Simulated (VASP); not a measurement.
BaCd₂P₂ (space group P-3m1): the band gap from VASP (plane waves, PAW) at several levels of theory. Gaps are without spin-orbit coupling. Each level names its cell: its own relaxed one, PBE's, or the starting one. A gap is the smallest over the k-mesh and a band path; hybrids may have named points in place of the path, and GW has the mesh alone.

| level | band gap (eV) |
|---|---|
| LDA (own cell) | 0.67 |
| r2SCAN (own cell) | 1.06 |
| HSE06 (PBE cell) | 1.42 |

The cell of the LDA (own cell) run:

Space group P-3m1 (No. 164); a = b = 4.331 Å, c = 7.406 Å, α = β = 90.00°, γ = 120.00°

| atom | site | symmetry | x | y | z |
|---|---|---|---|---|---|
| Ba | 1a | -3m. | 0.0000 | 0.0000 | 0.0000 |
| Cd | 2d | 3m. | 0.6667 | 0.3333 | 0.3693 |
| P | 2d | 3m. | 0.3333 | 0.6667 | 0.2657 |

Only levels that ran to the end are used. Left out are those held back, those with too coarse a band path, GW runs whose mesh misses a band edge, hybrids' fits of cells that aren't cubic and levels without matching references; a question may draw on a part of the rest.

The structure comes from a computed database's BaCd2P2 entry (P-3m1); how it stands against other phases isn't given here.
